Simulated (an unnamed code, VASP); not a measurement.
# TiClO (TiClO monolayer): VASP beside the unnamed code, part 2 of 3

Aim: how closely do two programs agree when they are given the same cell, functional and k mesh? The cell is taken from a series of runs on this material, whose earlier steps may have relaxed, scaled, displaced or heated it; both programs get it as it stands.

VASP 6.6.1 and the unnamed code.

So far: Starting point; the unnamed code: single point, PBEsol, DFT+U, pair 1.

**3. VASP: single point, PBEsol, DFT+U, pair 1**

Level of this step: PBEsol, DFT+U (Ti d 2.1 eV), spin-polarised from a ferromagnetic start; plane waves and PAW (Ti_sv, Cl, O) (VASP).

The same cell, functional, mesh and smearing now go to VASP, with its own data sets.

Lines of VASP's logs that name or quote its potential files are left out.

INCAR reads:

```
SYSTEM = TiClO
PREC = Accurate
ENCUT = 520
EDIFF = 1E-06
NELM = 200
ISMEAR = -1
SIGMA = 0.04
LREAL = .FALSE.
ALGO = Normal
GGA = PS
NBANDS = 70
ISPIN = 2
MAGMOM = 0.66 0.66 0.66 0.66 0.01 0.01 0.01 0.01 -0.01 -0.01 -0.01 -0.01
LDAU = .TRUE.
LDAUTYPE = 2
LDAUL = 2 -1 -1
LDAUU = 2.1 0 0
LDAUJ = 0 0 0
LDAUPRINT = 1
LASPH = .TRUE.
LMAXMIX = 4
LORBIT = 11
LWAVE = .FALSE.
LCHARG = .FALSE.
ISIF = 2
GGA_COMPAT = .FALSE.
KPAR = 2
```

POSCAR reads:

```
TiClO
1.0
    3.1772000000      0.0000000000      0.0000000000
    0.0000000000      7.5800000000      0.0000000000
    0.0000000000      0.0000000000     20.1392000000
Ti Cl O
4 4 4
Direct
    0.0000000000      0.2500000000      0.5486440000
    0.0000000000      0.7500000000      0.5486440000
    0.5000000000      0.0000000000      0.4513560000
    0.5000000000      0.5000000000      0.4513560000
    0.5000000000      0.2500000000      0.6275920000
    0.5000000000      0.7500000000      0.6275920000
    0.0000000000      0.0000000000      0.3724080000
    0.0000000000      0.5000000000      0.3724080000
    0.5000000000      0.2500000000      0.4740830000
    0.5000000000      0.7500000000      0.4740830000
    0.0000000000      0.0000000000      0.5259170000
    0.0000000000      0.5000000000      0.5259170000
```

KPOINTS reads:

```
Automatic mesh
0
Gamma
8 4 1
0 0 0
```

Potentials, in the order of the species: Ti_sv, Cl and O (PBE family, release 64).

Launch:

```bash
mpirun -np 2 vasp_std
```

Numbers of over 12 decimals in the logs are rounded to 6 here.

Output:

```text
[banner, memory and clock lines left out]
running    2 mpi-ranks, on    1 nodes
 distrk:  each k-point on    1 cores,    2 groups
 distr:  one band on    1 cores,    1 groups

 POSCAR found type information on POSCAR TiClO
 POSCAR found :  3 types and      12 ions
|                                                                             |
|               ----> ADVICE to this user running VASP <----                  |
|                                                                             |
|     You enforced a specific xc type in the INCAR file but a different       |
|     [... a line on the potential file left out ...]
|     I HOPE YOU KNOW WHAT YOU ARE DOING!                                     |
|                                                                             |

 LDA part: xc-table for (Slater+PW92), standard interpolation
 POSCAR, INCAR and KPOINTS ok, starting setup
 FFT: planning ... GRIDC
 FFT: planning ... GRID_SOFT
 FFT: planning ... GRID
 WAVECAR not read
 entering main loop
       N       E                     dE             d eps       ncg     rms          rms(c)
DAV:   1     0.124056950374E+04    0.12406E+04   -0.47109E+04  4728   0.129E+03
DAV:   2     0.902065231641E+02   -0.11504E+04   -0.11062E+04  5230   0.384E+02
DAV:   3    -0.839591518922E+02   -0.17417E+03   -0.17227E+03  5536   0.153E+02
DAV:   4    -0.997767589653E+02   -0.15818E+02   -0.15762E+02  6888   0.426E+01
DAV:   5    -0.101214783426E+03   -0.14380E+01   -0.14376E+01  6320   0.926E+00    0.353E+01
DAV:   6    -0.832169435878E+02    0.17998E+02   -0.76985E+01  6202   0.568E+01    0.128E+01
DAV:   7    -0.835262932672E+02   -0.30935E+00   -0.11629E+01  5520   0.173E+01    0.103E+01
DAV:   8    -0.834265252092E+02    0.99768E-01   -0.31879E+00  5182   0.760E+00    0.280E+00
DAV:   9    -0.833788230609E+02    0.47702E-01   -0.40951E-01  5672   0.336E+00    0.211E+00
DAV:  10    -0.833773754650E+02    0.14476E-02   -0.14270E-01  5568   0.167E+00    0.181E+00
DAV:  11    -0.833396721747E+02    0.37703E-01   -0.10715E-01  5430   0.151E+00    0.147E+00
DAV:  12    -0.834874479678E+02   -0.14778E+00   -0.58640E-02  5030   0.162E+00    0.703E-01
DAV:  13    -0.835317808685E+02   -0.44333E-01   -0.19163E-02  5550   0.685E-01    0.418E-01
DAV:  14    -0.835748501104E+02   -0.43069E-01   -0.72939E-03  4944   0.326E-01    0.326E-01
[...]
DAV:  23    -0.837597136153E+02   -0.99474E-04   -0.73295E-06  4238   0.653E-03    0.285E-03
DAV:  24    -0.837597686915E+02   -0.55076E-04   -0.29375E-06  4146   0.431E-03    0.119E-03
DAV:  25    -0.837597923157E+02   -0.23624E-04   -0.10563E-06  3686   0.231E-03    0.663E-04
DAV:  26    -0.837598009431E+02   -0.86274E-05   -0.36561E-07  3340   0.134E-03    0.404E-04
DAV:  27    -0.837598054011E+02   -0.44580E-05   -0.21766E-07  3172   0.904E-04    0.206E-04
DAV:  28    -0.837598070777E+02   -0.16765E-05   -0.86666E-08  3088   0.622E-04    0.124E-04
DAV:  29    -0.837598084740E+02   -0.13964E-05   -0.10043E-07  3098   0.528E-04    0.776E-05
DAV:  30    -0.837598089980E+02   -0.52395E-06   -0.52814E-08  2986   0.412E-04
   1 F= -.83759809E+02 E0= -.83758317E+02  d E =-.298408E-02  mag=     4.0000
```

Hardware: 2 MPI ranks of Intel Xeon 6975P-C (Granite Rapids), shared host.

From OUTCAR (step 3):

```text
ion  position               nearest neighbor table
   1  0.000  0.250  0.549-  11 1.95  12 1.95   9 2.19   9 2.19   5 2.25   5 2.25
   2  0.000  0.750  0.549-  11 1.95  12 1.95  10 2.19  10 2.19   6 2.25   6 2.25
   3  0.500  0.000  0.451-   9 1.95  10 1.95  11 2.19  11 2.19   7 2.25   7 2.25
   4  0.500  0.500  0.451-   9 1.95  10 1.95  12 2.19  12 2.19   8 2.25   8 2.25
   5  0.500  0.250  0.628-   1 2.25   1 2.25
   6  0.500  0.750  0.628-   2 2.25   2 2.25
   7  0.000  0.000  0.372-   3 2.25   3 2.25
   8  0.000  0.500  0.372-   4 2.25   4 2.25
   9  0.500  0.250  0.474-   3 1.95   4 1.95   1 2.19   1 2.19
  10  0.500  0.750  0.474-   3 1.95   4 1.95   2 2.19   2 2.19
  11  0.000  0.000  0.526-   1 1.95   2 1.95   3 2.19   3 2.19
  12  0.000  0.500  0.526-   1 1.95   2 1.95   4 2.19   4 2.19

  LATTYP: Found a simple orthorhombic cell.
 ALAT       =     3.1772000000
 B/A-ratio  =     2.3857484578
 C/A-ratio  =     6.3386629737

 Subroutine GETGRP returns: Found  8 space group operations
 (whereof  4 operations were pure point group operations)

The static configuration has the point symmetry C_2v.
 The point group associated with its full space group is D_2h.

 Found     15 irreducible k-points:

   k-points           NKPTS =     15   k-points in BZ     NKDIM =     15   number of bands    NBANDS=     70

   dimension x,y,z NGX =    24 NGY =   56 NGZ =  150
   dimension x,y,z NGXF=    48 NGYF=  112 NGZF=  300

   ENCUT  =  520.0 eV  38.22 Ry    6.18 a.u.   5.91 14.09 37.45*2*pi/ulx,y,z

   NELECT =     100.0000    total number of electrons

 k-points in reciprocal lattice and weights: Automatic mesh
   0.00000000  0.00000000  0.00000000       0.031
   0.12500000  0.00000000  0.00000000       0.062
   0.25000000  0.00000000  0.00000000       0.062
   0.37500000  0.00000000  0.00000000       0.062
   0.50000000  0.00000000  0.00000000       0.031
   0.00000000  0.25000000  0.00000000       0.062
   0.12500000  0.25000000  0.00000000       0.125
   0.25000000  0.25000000  0.00000000       0.125
   0.37500000  0.25000000  0.00000000       0.125
[...]
0.37500000  0.50000000  0.00000000       0.062
   0.50000000  0.50000000  0.00000000       0.031

atom =   1  type =  1  l = 2

 onsite density matrix

spin component  1

  0.0752 -0.0000  0.0000  0.0000  0.0000
 -0.0000  0.0955 -0.0000 -0.0000  0.0000
  0.0000 -0.0000  0.6792 -0.0000 -0.2705
  0.0000 -0.0000 -0.0000  0.1755 -0.0000
  0.0000  0.0000 -0.2705 -0.0000  0.3757

spin component  2

  0.0640  0.0000  0.0000 -0.0000  0.0000
  0.0000  0.0781  0.0000  0.0000 -0.0000
  0.0000  0.0000  0.0713  0.0000  0.0630
 -0.0000  0.0000  0.0000  0.1593  0.0000
  0.0000 -0.0000  0.0630  0.0000  0.1589

 occupancies and eigenvectors

  o =  0.0384  v =  0.0000  0.0000  0.0000  0.0000  0.0000  0.0000 -0.0000 -0.8863 -0.0000  0.4631      0.0000  0.0000  0.0000  0.0000  0.0000  0.0000  0.0000  0.0000  0.0000  0.0000
  o =  0.0640  v =  0.0000  0.0000  0.0000  0.0000  0.0000  1.0000  0.0000  0.0000  0.0000  0.0000      0.0000  0.0000  0.0000  0.0000  0.0000  0.0000  0.0000  0.0000  0.0000  0.0000
  o =  0.0752  v =  1.0000  0.0000  0.0000  0.0000  0.0000  0.0000  0.0000  0.0000  0.0000  0.0000      0.0000  0.0000  0.0000  0.0000  0.0000  0.0000  0.0000  0.0000  0.0000  0.0000
  o =  0.0781  v =  0.0000  0.0000  0.0000  0.0000  0.0000  0.0000 -1.0000 -0.0000  0.0000  0.0000      0.0000  0.0000  0.0000  0.0000  0.0000  0.0000  0.0000  0.0000  0.0000  0.0000
  o =  0.0955  v =  0.0000  1.0000 -0.0000  0.0000 -0.0000  0.0000  0.0000  0.0000  0.0000  0.0000      0.0000  0.0000  0.0000  0.0000  0.0000  0.0000  0.0000  0.0000  0.0000  0.0000
  o =  0.1593  v =  0.0000  0.0000  0.0000  0.0000  0.0000  0.0000 -0.0000 -0.0000 -1.0000 -0.0000      0.0000  0.0000  0.0000  0.0000  0.0000  0.0000  0.0000  0.0000  0.0000  0.0000
  o =  0.1755  v =  0.0000 -0.0000 -0.0000  1.0000 -0.0000  0.0000  0.0000  0.0000  0.0000  0.0000      0.0000  0.0000  0.0000  0.0000  0.0000  0.0000  0.0000  0.0000  0.0000  0.0000
  o =  0.1918  v =  0.0000  0.0000  0.0000  0.0000  0.0000  0.0000  0.0000  0.4631  0.0000  0.8863      0.0000  0.0000  0.0000  0.0000  0.0000  0.0000  0.0000  0.0000  0.0000  0.0000
  o =  0.2173  v =  0.0000 -0.0000 -0.5053 -0.0000 -0.8629  0.0000  0.0000  0.0000  0.0000  0.0000      0.0000  0.0000  0.0000  0.0000  0.0000  0.0000  0.0000  0.0000  0.0000  0.0000
  o =  0.8376  v =  0.0000 -0.0000 -0.8629 -0.0000  0.5053  0.0000  0.0000  0.0000  0.0000  0.0000      0.0000  0.0000  0.0000  0.0000  0.0000  0.0000  0.0000  0.0000  0.0000  0.0000

atom =   2  type =  1  l = 2

 onsite density matrix

spin component  1

  0.0752 -0.0000  0.0000  0.0000  0.0000
 -0.0000  0.0955 -0.0000  0.0000  0.0000
  0.0000 -0.0000  0.6792 -0.0000 -0.2705
  0.0000  0.0000 -0.0000  0.1755 -0.0000
[...]
o =  0.1918  v =  0.0000  0.0000  0.0000  0.0000  0.0000  0.0000 -0.0000 -0.4631 -0.0000 -0.8863      0.0000  0.0000  0.0000  0.0000  0.0000  0.0000  0.0000  0.0000  0.0000  0.0000
  o =  0.2173  v =  0.0000 -0.0000 -0.5053 -0.0000 -0.8629  0.0000  0.0000  0.0000  0.0000  0.0000      0.0000  0.0000  0.0000  0.0000  0.0000  0.0000  0.0000  0.0000  0.0000  0.0000
  o =  0.8376  v =  0.0000  0.0000 -0.8629  0.0000  0.5053  0.0000  0.0000  0.0000  0.0000  0.0000      0.0000  0.0000  0.0000  0.0000  0.0000  0.0000  0.0000  0.0000  0.0000  0.0000

 average (electrostatic) potential at core
       1 -82.1130       2 -82.1130       3 -82.1130       4 -82.1130       5 -97.4931
       6 -97.4931       7 -97.4931       8 -97.4931       9 -76.8806      10 -76.8806
      11 -76.8806      12 -76.8806

 E-fermi :   0.0473

 spin component 1
 k-point     1 :       0.0000    0.0000    0.0000
  band No.  band energies     occupation
    ...
     48      -3.6741      1.00000
     49      -1.6948      1.00000
     50      -1.6459      1.00000
     51      -1.6459      1.00000
     52      -1.4330      1.00000
     53       0.1992      0.02193
     54       1.0601      0.00000
     55       1.4623      0.00000
     56       1.4623      0.00000
     57       1.5321      0.00000
    ...

 k-point     2 :       0.1250    0.0000    0.0000
  band No.  band energies     occupation
    ...
     48      -4.1440      1.00000
     49      -1.3685      1.00000
     50      -1.3159      1.00000
     51      -1.3159      1.00000
     52      -1.1407      1.00000
     53       0.1691      0.04539
     54       0.9430      0.00000
     55       1.3642      0.00000
     56       1.3642      0.00000
     57       1.4634      0.00000
    ...

 k-point     3 :       0.2500    0.0000    0.0000
  band No.  band energies     occupation
    ...
     48      -4.3882      1.00000
     49      -0.8209      1.00000
     50      -0.7760      1.00000
     51      -0.7760      1.00000
     52      -0.6594      1.00000
     53       0.1592      0.05749
     54       0.6875      0.00000
     55       1.0933      0.00000
     56       1.0933      0.00000
     57       1.3425      0.00000
    ...

 k-point     4 :       0.3750    0.0000    0.0000
  band No.  band energies     occupation
    ...
     48      -4.4510      1.00000
     49      -0.3671      0.99997
     50      -0.3340      0.99993
     51      -0.3340      0.99993
     52      -0.2582      0.99952
     53       0.2536      0.00572
     54       0.4694      0.00003
     55       0.7485      0.00000
     56       0.7485      0.00000
     57       1.0776      0.00000
    ...

 k-point     5 :       0.5000    0.0000    0.0000
  band No.  band energies     occupation
    ...
     48      -4.4030      1.00000
     49      -0.1407      0.99098
     50      -0.1407      0.99098
     51      -0.1127      0.98201
     52      -0.1127      0.98201
     53       0.3657      0.00035
     54       0.3657      0.00035
     55       0.5569      0.00000
     56       0.5569      0.00000
     57       1.0434      0.00000
    ...

 k-point     6 :       0.0000    0.2500    0.0000
  band No.  band energies     occupation
    ...
     48      -3.8246      1.00000
     49      -1.6459      1.00000
     50      -1.6406      1.00000
     51      -1.5857      1.00000
     52      -1.4533      1.00000
     53       0.4438      0.00005
     54       1.1256      0.00000
     55       1.3125      0.00000
     56       1.3265      0.00000
     57       1.3884      0.00000
    ...

  Total       23.6402149      5.5648776     15.2991798      0.0000000      0.0000000      0.0000000
  in kB       78.0919071     18.3827393     50.5385475      0.0000000      0.0000000      0.0000000
  external PRESSURE =      49.0043980 kB  Pullay stress =       0.0000000 kB

  energy-cutoff  :      520.00
  volume of cell :      485.02
      direct lattice vectors                 reciprocal lattice vectors
     3.177200000  0.000000000  0.000000000     0.314742541  0.000000000  0.000000000
     0.000000000  7.580000000  0.000000000     0.000000000  0.131926121  0.000000000
     0.000000000  0.000000000 20.139200000     0.000000000  0.000000000  0.049654405

 POSITION                                       TOTAL-FORCE (eV/Angst)
 -----------------------------------------------------------------------------------
      0.00000      1.89500     11.04925         0.000000      0.000000     -2.083191
      0.00000      5.68500     11.04925         0.000000     -0.000000     -2.083191
      1.58860      0.00000      9.08995        -0.000000     -0.000000      2.083191
      1.58860      3.79000      9.08995        -0.000000      0.000000      2.083191
      1.58860      1.89500     12.63920         0.000000     -0.000000      2.357643
      1.58860      5.68500     12.63920         0.000000     -0.000000      2.357643
      0.00000      0.00000      7.50000         0.000000      0.000000     -2.357643
      0.00000      3.79000      7.50000         0.000000     -0.000000     -2.357643
      1.58860      1.89500      9.54765         0.000000     -0.000000      0.287057
      1.58860      5.68500      9.54765         0.000000      0.000000      0.287057
      0.00000      0.00000     10.59155         0.000000     -0.000000     -0.287057
      0.00000      3.79000     10.59155         0.000000     -0.000000     -0.287057
 -----------------------------------------------------------------------------------
    total drift:                                0.000000      0.000000     -0.000000

  FREE ENERGIE OF THE ION-ELECTRON SYSTEM (eV)
  ---------------------------------------------------
  free  energy   TOTEN  =       -83.7598089980 eV

  energy  without entropy=      -83.7568249130  energy(sigma->0) =      -83.75831696

 total charge
# of ion       s       p       d       tot
------------------------------------------
    1        2.194   6.223   1.906  10.323
    2        2.194   6.223   1.906  10.323
    3        2.194   6.223   1.906  10.323
    4        2.194   6.223   1.906  10.323
    5        1.594   3.589   0.000   5.184
    6        1.594   3.589   0.000   5.184
    7        1.594   3.589   0.000   5.184
    8        1.594   3.589   0.000   5.184
    9        1.558   3.517   0.000   5.075
   10        1.558   3.517   0.000   5.075
   11        1.558   3.517   0.000   5.075
   12        1.558   3.517   0.000   5.075
--------------------------------------------------
tot         21.388  53.318   7.622  82.328

 magnetization (x)
# of ion       s       p       d       tot
------------------------------------------
    1        0.008   0.007   0.865   0.880
    2        0.008   0.007   0.865   0.880
    3        0.008   0.007   0.865   0.880
    4        0.008   0.007   0.865   0.880
    5       -0.001   0.001   0.000   0.001
    6       -0.001   0.001   0.000   0.001
    7       -0.001   0.001   0.000   0.001
    8       -0.001   0.001   0.000   0.001
    9       -0.001  -0.009   0.000  -0.010
   10       -0.001  -0.009   0.000  -0.010
   11       -0.001  -0.009   0.000  -0.010
   12       -0.001  -0.009   0.000  -0.010
--------------------------------------------------
tot          0.025  -0.005   3.460   3.480

[... 6 further parts left out ...]
```

The magnetic state follows from one typed start and may not be the lowest.

**4. Side by side**

Known differences besides the potentials themselves: VASP starts from the moments at which the unnamed code ended; U acts on the PAW sphere in VASP and on atomic orbitals in the unnamed code, so only states and trends compare; the cutoff is 420 eV in the unnamed code and 520 eV in VASP; the unnamed code makes its cores anew for this functional, VASP keeps those of its PBE data sets; site moments are counted in spheres of each program's own size. Total energies have different zeros and are not compared.

The two programs side by side:

| quantity | unnamed code | VASP | difference |
| --- | --- | --- | --- |
| total moment (μB) | 4.00 | 4.00 | 0.00 |
| moment on Ti1 (μB) | 0.66 | 0.88 | -0.22 |
| moment on Ti2 (μB) | 0.66 | 0.88 | -0.22 |
| moment on Ti3 (μB) | 0.66 | 0.88 | -0.22 |
| moment on Ti4 (μB) | 0.66 | 0.88 | -0.22 |

Where the cell holds vacuum, a pressure given here is an average over it and none of the material.

**5. The unnamed code: single point, PBEsol, DFT+U, pair 2**

A single point takes one fixed geometry, so differences don't come from the geometry; what else differs is listed under the comparison.

The cell is taken from a series of runs on this material, whose earlier steps may have relaxed, scaled, displaced or heated it; both programs get it as it stands.

input.yaml reads:

```yaml
crystal:
  lattice:
    - [3.1772, 0.0, 0.0]
    - [0.0, 7.58, 0.0]
    - [0.0, 0.0, 20.1392]
  atoms:
    - { symbol: Ti, position: [0.0, 0.25, 0.548644], spin: 1.0 }
    - { symbol: Ti, position: [0.0, 0.75, 0.548644], spin: -1.0 }
    - { symbol: Ti, position: [0.5, 0.0, 0.451356], spin: 1.0 }
    - { symbol: Ti, position: [0.5, 0.5, 0.451356], spin: -1.0 }
    - { symbol: Cl, position: [0.5, 0.25, 0.627592] }
    - { symbol: Cl, position: [0.5, 0.75, 0.627592] }
    - { symbol: O, position: [0.5, 0.25, 0.474083] }
    - { symbol: O, position: [0.5, 0.75, 0.474083] }
    - { symbol: O, position: [0.0, 0.0, 0.525917] }
    - { symbol: O, position: [0.0, 0.5, 0.525917] }
    - { symbol: Cl, position: [0.0, 0.0, 0.372408] }
    - { symbol: Cl, position: [0.0, 0.5, 0.372408] }
magnetization:
  spin_polarized: true
kpoints:
  mp_grid: { grid: [8, 4, 1] }
hamiltonian:
  xc: pbesol
  hubbard:
    sites:
      - { species: Ti, l: d, u_eff: 2.1 }
      - { site: 0, l: d, u_eff: 2.1, starting_ns: [{ spin: up, occupation_matrix: ti1_major }, { spin: down, occupation_matrix: ti1_minor }] }
      - { site: 1, l: d, u_eff: 2.1, starting_ns: [{ spin: up, occupation_matrix: ti1_minor }, { spin: down, occupation_matrix: ti1_major }] }
      - { site: 2, l: d, u_eff: 2.1, starting_ns: [{ spin: up, occupation_matrix: ti2_major }, { spin: down, occupation_matrix: ti2_minor }] }
      - { site: 3, l: d, u_eff: 2.1, starting_ns: [{ spin: up, occupation_matrix: ti2_minor }, { spin: down, occupation_matrix: ti2_major }] }
    projectors: ortho-atomic
    occupation_matrices:
      ti1_major:
        matrix:
          - [0.796, 0.0, 0.0, -0.309, 0.0]
          - [0.0, 0.234, 0.0, 0.0, 0.0]
          - [0.0, 0.0, 0.144, 0.0, 0.0]
          - [-0.309, 0.0, 0.0, 0.443, 0.0]
          - [0.0, 0.0, 0.0, 0.0, 0.128]
      ti1_minor:
        matrix:
          - [0.113, 0.0, 0.0, 0.065, 0.0]
          - [0.0, 0.216, 0.0, 0.0, 0.0]
          - [0.0, 0.0, 0.123, 0.0, 0.0]
          - [0.065, 0.0, 0.0, 0.201, 0.0]
          - [0.0, 0.0, 0.0, 0.0, 0.114]
      ti2_major:
        matrix:
          - [0.796, 0.0, 0.0, -0.309, 0.0]
          - [0.0, 0.234, 0.0, 0.0, 0.0]
          - [0.0, 0.0, 0.144, 0.0, 0.0]
          - [-0.309, 0.0, 0.0, 0.443, 0.0]
          - [0.0, 0.0, 0.0, 0.0, 0.128]
      ti2_minor:
        matrix:
          - [0.113, 0.0, 0.0, 0.065, 0.0]
          - [0.0, 0.216, 0.0, 0.0, 0.0]
          - [0.0, 0.0, 0.123, 0.0, 0.0]
          - [0.065, 0.0, 0.0, 0.201, 0.0]
          - [0.0, 0.0, 0.0, 0.0, 0.114]
scf:
  occupations: { method: fermi_dirac, width: 0.04 }
output:
  eigenvalues: true
```

Launch:

```bash
dft run input.yaml --threads 4 --pin off --max-ram 8192MiB --backend cpu --events-out ev --progress --plain --runs-dir out
```

Output:

```text
[...]
Crystal: 12 atoms, lattice volume = 485.016 Å³
Basis set: ecut = 420 eV, 9533 PW (Γ)
Bands: 64, of which v1, the nominal top of the filled ones, is band 50 counted from 1 (49 counted from 0)
Symmetry: 4 space group operations
[...]
k-points: 15 of 32
[...]
Starting moments: Σ|m| = 4 μB on 4 of 12 sites
[...]
k-point 1 ↑: bands = [... 46 lower, -3.0097, -2.6537, -0.8097, -0.7559, 1.7588, 1.9501, 2.2969, 2.3291, ... 10 higher]
  k-point 2 ↑: bands = [... 46 lower, -2.9309, -2.9179, -0.7621, -0.7447, 1.9494, 2.0911, 2.2761, 2.2880, ... 10 higher]
  k-point 14 ↓: bands = [... 46 lower, -3.1026, -3.1026, 0.6960, 0.6960, 1.5984, 1.5984, 1.8742, 1.8742, ... 10 higher]
Occupation matrices written to <dir>
[key lines of the parts left out:]
SCF converged after 15 iterations
Magnetization: 0.0000 μB (50.0000 up, 50.0000 down)
Free energy (F): -16392.762845 eV
Fermi energy:    1.108050 eV
```

Run time: 14 s. Hardware: 4 threads of Arm Neoverse V1, shared host; peak memory 1.7 GiB.

[end of part 2 of 3]

[Lines on the potential files, build, host, timing and source positions are cut from VASP's logs without a mark.]

[Logs are printed without paths, hosts, clocks, repeated set-up lines and the standing remarks that a program may print on its own settings, such as how far it seeks lower states.]

[Hosts, paths, dates, database ids (printed as entryN), source tags and the programs' standing remarks are cut or masked in the printed files.]

[VASP runs that did not converge can be left out without a line of their own.]
